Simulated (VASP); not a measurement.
Consider the following.

```xyz
16
Lattice="4.5074 0.0000 0.0000 -2.2537 3.9035 0.0000 0.0000 0.0000 29.8500" Properties=species:S:1:pos:R:3 pbc="T T T"
W      0.0000     0.0000     8.0245
W      2.2537     1.3012     8.9446
W      0.0000     2.6023     9.8647
W      0.0000     0.0000    10.7847
W      2.2537     1.3012    11.7048
W      0.0000     2.6023    12.6248
W      0.0000     0.0000    13.5449
W      2.2537     1.3012    14.4650
W      0.0000     2.6023    15.3850
W      0.0000     0.0000    16.3051
W      2.2537     1.3012    17.2251
W      0.0000     2.6023    18.1452
W      0.0000     0.0000    19.0653
W      2.2537     1.3012    19.9853
W      0.0000     2.6023    20.9054
W      0.0000     0.0000    21.8254
```

Method: PBE GGA, VASP's PBE PAW potentials (set 64) (plane waves; VASP 6.6.1). Run with PREC = Normal, EDIFF = 1E-5, 400 eV cut-off, 7×7×1 Γ-centred mesh, first-order Methfessel-Paxton smearing of 0.10 eV, potentials W_sv.

### Question
The ions are relaxed. Predict the relaxed structure.

### Answer

```xyz
16
Lattice="4.5074 0.0000 0.0000 -2.2537 3.9035 0.0000 0.0000 0.0000 29.8500" Properties=species:S:1:pos:R:3 pbc="T T T"
W      0.0000     0.0000     8.3122
W      2.2537     1.3012     9.0194
W      0.0000     2.6023     9.7138
W      0.0000     0.0000    10.8096
W      2.2537     1.3012    11.6783
W      0.0000     2.6023    12.6274
W      0.0000     0.0000    13.5541
W      2.2537     1.3012    14.4835
W      0.0000     2.6023    15.3665
W     -2.2537     3.9035    16.2958
W      2.2537     1.3012    17.2226
W      0.0000     2.6023    18.1717
W     -2.2537     3.9035    19.0404
W      2.2537     1.3012    20.1362
W      0.0000     2.6023    20.8306
W      0.0000     0.0000    21.5377
```

### Question
How much energy does the relaxation gain?

### Answer
The energy (σ→0) changes by -68.4 meV/atom, in 14 ionic steps.

The cell is a thin slab with vacuum, built from W (bcc): (111) face.
